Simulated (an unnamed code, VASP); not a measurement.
# Si (silicene, 2 layers, AB stacking) in two plane-wave programs, part 2 of 2

Wanted: the spread between two codes on one cell, functional and k mesh. Of the first pair: The structure shown is the start of the unnamed-code relaxation below; VASP solves that cell, so the two are compared at the walk's first step.

VASP 6.6.1 and the unnamed code.

So far: Starting point; the unnamed code: relaxation, PBE with D3(BJ); VASP: single point, PBE with D3(BJ), start cell, pair 1.

### Step 3. VASP: single point, PBE with D3(BJ), start cell, pair 1 (continued)

Level of this step: PBE with D3(BJ); plane waves and PAW (Si) (VASP).

Numbers of over 12 decimals in the logs are rounded to 6 here.

OUTCAR, selected parts (step 3):

```text
ion  position               nearest neighbor table
   1  0.667  0.333  0.396-   2 2.28   2 2.28   2 2.28
   2  0.333  0.667  0.418-   1 2.28   1 2.28   1 2.28
   3  0.000  0.000  0.582-   4 2.28   4 2.28   4 2.28
   4  0.667  0.333  0.604-   3 2.28   3 2.28   3 2.28

  LATTYP: Found a hexagonal cell.
 ALAT       =     3.8700000000
 C/A-ratio  =     5.2196382429

 Subroutine GETGRP returns: Found 12 space group operations
 (whereof  6 operations were pure point group operations)

The static configuration has the point symmetry C_3v.
 The point group associated with its full space group is D_3d.

 Found     19 irreducible k-points:

   k-points           NKPTS =     19   k-points in BZ     NKDIM =     19   number of bands    NBANDS=     14

   dimension x,y,z NGX =    28 NGY =   28 NGZ =  140
   dimension x,y,z NGXF=    56 NGYF=   56 NGZF=  280

   ENCUT  =  400.0 eV  29.40 Ry    5.42 a.u.   6.31  6.31 32.94*2*pi/ulx,y,z

   NELECT =      16.0000    total number of electrons

 k-points in reciprocal lattice and weights: Automatic mesh
   0.00000000  0.00000000  0.00000000       0.007
   0.08333333 -0.00000000  0.00000000       0.042
   0.16666667  0.00000000  0.00000000       0.042
   0.25000000  0.00000000  0.00000000       0.042
   0.33333333  0.00000000  0.00000000       0.042
   0.41666667 -0.00000000  0.00000000       0.042
   0.50000000  0.00000000  0.00000000       0.021
   0.08333333  0.08333333  0.00000000       0.042
   0.16666667  0.08333333  0.00000000       0.083
[...]
0.33333333  0.25000000  0.00000000       0.083
   0.33333333  0.33333333  0.00000000       0.014

 dipolmoment           0.000000      0.000000      0.000000 electrons x Angstroem

 average (electrostatic) potential at core
       1 -90.8828       2 -90.8127       3 -90.8127       4 -90.8828

 E-fermi :  -1.4631

 k-point     1 :       0.0000    0.0000    0.0000
  band No.  band energies     occupation
    ...
      4      -3.6753      2.00000
      5      -2.6587      2.00000
      6      -2.6587      2.00000
      7      -2.6002      2.00000
      8      -2.6002      2.00000
      9       0.3776      0.00000
     10       0.5887      0.00000
     11       1.1058      0.00000
     12       1.4744      0.00000
     13       1.4744      0.00000
    ...

 k-point     2 :       0.0833   -0.0000    0.0000
  band No.  band energies     occupation
    ...
      4      -3.6908      2.00000
      5      -3.2948      2.00000
      6      -3.1224      2.00000
      7      -2.8254      2.00000
      8      -2.7201      2.00000
      9       0.7737      0.00000
     10       0.9908      0.00000
     11       1.1505      0.00000
     12       1.5251      0.00000
     13       1.7680      0.00000
    ...

 k-point     3 :       0.1667    0.0000    0.0000
  band No.  band energies     occupation
    ...
      4      -4.5452      2.00000
      5      -4.3884      2.00000
      6      -3.2711      2.00000
      7      -3.1792      2.00000
      8      -3.0247      2.00000
      9       0.5294      0.00000
     10       0.8694      0.00000
     11       1.2304      0.00000
     12       2.3032      0.00000
     13       2.5451      0.00000
    ...

 Edisp (eV)   -1.07836

  Total      -1.13805    -1.13805    -0.54687     0.00000     0.00000    -0.00000
  in kB      -6.95934    -6.95934    -3.34421     0.00000     0.00000    -0.00000
  external pressure =       -5.75 kB  Pullay stress =        0.00 kB

  energy-cutoff  :      400.00
  volume of cell :      262.00
      direct lattice vectors                 reciprocal lattice vectors
     3.870000000  0.000000000  0.000000000     0.258397933  0.149186130  0.000000000
    -1.935000000  3.351518000  0.000000000     0.000000000  0.298372260  0.000000000
     0.000000000  0.000000000 20.200000000     0.000000000  0.000000000  0.049504950

 POSITION                                       TOTAL-FORCE (eV/Angst)
 -----------------------------------------------------------------------------------
      1.93500      1.11717      8.00000         0.000000     -0.000000      0.007097
      0.00000      2.23435      8.45000        -0.000000     -0.000000      0.151768
      0.00000      0.00000     11.75000         0.000000      0.000000     -0.151768
      1.93500      1.11717     12.20000        -0.000000      0.000000     -0.007097
 -----------------------------------------------------------------------------------
    total drift:                               -0.000000     -0.000037      0.000020

  FREE ENERGIE OF THE ION-ELECTRON SYSTEM (eV)
  ---------------------------------------------------
  free  energy   TOTEN  =       -20.2430173361 eV

  energy  without entropy=      -20.2400389609  energy(sigma->0) =      -20.24152815

 vacuum level on the upper side and lower side of the slab         3.276         3.276

 total charge
# of ion       s       p       d       tot
------------------------------------------
    1        0.779   0.894   0.000   1.672
    2        0.776   0.900   0.000   1.676
    3        0.776   0.900   0.000   1.676
    4        0.779   0.894   0.000   1.672
--------------------------------------------------
tot          3.109   3.588   0.000   6.697

[... 3 further parts left out ...]
```

### Step 4. Comparison

Known differences besides the potentials themselves: the cutoff is 420 eV in the unnamed code and 400 eV in VASP. Total energies have different zeros and are not compared.

Forces (eV/Å; atoms numbered as in POSCAR):

```
atom       unnamed x, y, z          VASP x, y, z
 Si1   0.000, 0.000, 0.001   0.000, 0.000, 0.007
 Si2   0.000, 0.000, 0.158   0.000, 0.000, 0.152
 Si3  0.000, 0.000, -0.158  0.000, 0.000, -0.152
 Si4  0.000, 0.000, -0.001  0.000, 0.000, -0.007
```

The forces differ by 3.5 meV/Å r.m.s., which is 5.6 % of the r.m.s. force of 0.062 eV/Å (both taken over all components). Where the cell holds vacuum, a pressure given here is an average over it and none of the material.

### Step 5. The unnamed code: relaxation, PBE with D3(BJ)

This run makes the geometry at which the two programs are then compared.

The structure compared here is the end of the unnamed-code relaxation.

This is the run of step 2 again, met here at its other cell.

### Step 6. VASP: single point, PBE with D3(BJ), cell relaxed in part, pair 2

The same cell, functional, mesh and smearing now go to VASP, with its own data sets.

INCAR reads:

```
SYSTEM = Si
PREC = Accurate
ENCUT = 500
EDIFF = 1E-06
NELM = 120
ISMEAR = -1
SIGMA = 0.05
LREAL = .FALSE.
ALGO = Normal
GGA = PE
IVDW = 12
NBANDS = 14
LORBIT = 11
LWAVE = .FALSE.
LCHARG = .FALSE.
ISIF = 2
LDIPOL = .TRUE.
IDIPOL = 3
DIPOL = 0.5 0.5 0.5
LVHAR = .TRUE.
LASPH = .TRUE.
GGA_COMPAT = .FALSE.
NELMDL = -8
```

POSCAR reads:

```
Si
1.0
    3.8213121402      0.0000000000      0.0000000000
   -1.9106560701      3.3093533892      0.0000000000
    0.0000000000      0.0000000000     20.2000000000
Si
4
Direct
    0.6666666667      0.3333333333      0.4032608363
    0.3333333333      0.6666666667      0.4322502376
    0.0000000000      0.0000000000      0.5677498222
    0.6666666667      0.3333333333      0.5967391039
```

KPOINTS reads:

```
Automatic mesh
0
Gamma
12 12 1
0 0 0
```

PAW data sets: Si (PBE family, release 64).

Command:

```bash
> mpirun -np 1 vasp_std
```

The log of the run:

```text
[... set-up lines as in an earlier step ...]
 entering main loop
       N       E                     dE             d eps       ncg     rms          rms(c)
DAV:   1     0.657662542779E+02    0.65766E+02   -0.46485E+03   532   0.768E+02
DAV:   2    -0.138074165607E+02   -0.79574E+02   -0.74154E+02   838   0.132E+02
DAV:   3    -0.195630136011E+02   -0.57556E+01   -0.56684E+01   696   0.363E+01
DAV:   4    -0.197193382291E+02   -0.15632E+00   -0.15597E+00   764   0.810E+00
[...]
DAV:  23    -0.191255242197E+02   -0.82560E-05   -0.58465E-07   574   0.178E-03    0.607E-04
DAV:  24    -0.191255257571E+02   -0.15374E-05   -0.87840E-08   524   0.811E-04    0.108E-04
DAV:  25    -0.191255260043E+02   -0.24722E-06   -0.21711E-08   488   0.348E-04
   1 F= -.20309921E+02 E0= -.20307973E+02  d E =-.389790E-02
```

Hardware: 1 MPI rank of Intel Xeon Platinum 8488C (Sapphire Rapids), shared host.

OUTCAR, selected parts (step 6):

```text
 Edisp (eV)   -1.18440

  Total      -0.05068    -0.05068    -0.02383     0.00000    -0.00000     0.00000
  in kB      -0.31784    -0.31784    -0.14948     0.00000    -0.00000     0.00000
  external pressure =       -0.26 kB  Pullay stress =        0.00 kB

 POSITION                                       TOTAL-FORCE (eV/Angst)
 -----------------------------------------------------------------------------------
      1.91066      1.10312      8.14587        -0.000000     -0.000000      0.008833
     -0.00000      2.20624      8.73145        -0.000000     -0.000000     -0.009643
      0.00000      0.00000     11.46855         0.000000     -0.000000      0.009643
      1.91066      1.10312     12.05413         0.000000      0.000000     -0.008833
 -----------------------------------------------------------------------------------
    total drift:                                0.000000      0.000000      0.000618

  FREE ENERGIE OF THE ION-ELECTRON SYSTEM (eV)
  ---------------------------------------------------
  free  energy   TOTEN  =       -20.3099214886 eV

  energy  without entropy=      -20.3060235874  energy(sigma->0) =      -20.30797254

[... 1 part as in an earlier step ...]

[... 2 further parts left out ...]
[key lines of the parts left out:]
E-fermi :  -1.4503
```

### Step 7. Comparison

What differs besides the data sets and the points named for the pairs above, as far as they apply: the cutoff is 420 eV in the unnamed code and 500 eV in VASP; the unnamed code's pressure holds a Pulay correction, VASP's none. Total energies have different zeros and are not compared.

Compared:

```
                                   quantity  unnamed  VASP  difference
                             pressure (GPa)   -0.01  -0.03       +0.02
 work function, lower of the two faces (eV)    4.77   4.77        0.00
work function, higher of the two faces (eV)    4.77   4.77        0.00
```

The largest component of a force difference here is 10 meV/Å. Where the cell holds vacuum, a pressure given here is an average over it and none of the material.

### Step 8. Summary of results

```json
{
 "r.m.s. force difference (single point, PBE with D3(BJ), start cell, pair 1)": "3.5 meV/Å",
 "difference in work function, lower of the two faces (single point, PBE with D3(BJ), cell relaxed in part, pair 2)": "-0.0031 eV"
}
```

**Reading.** The r.m.s. force difference is 3.5 meV/Å (single point, PBE with D3(BJ), start cell, pair 1), within the 12 meV/Å picked in this series as the mark of a large difference. How closely two codes agree says nothing of how well the functional describes the real material.

[Lines on the potential files, build, host, timing and source positions are cut from VASP's logs without a mark.]

[Logs are printed without paths, hosts, clocks, repeated set-up lines and the standing remarks that a program may print on its own settings, such as how far it seeks lower states.]

[Hosts, paths, dates, database ids (printed as entryN), source tags and the programs' standing remarks are cut or masked in the printed files.]

[VASP runs that did not converge can be left out without a line of their own.]
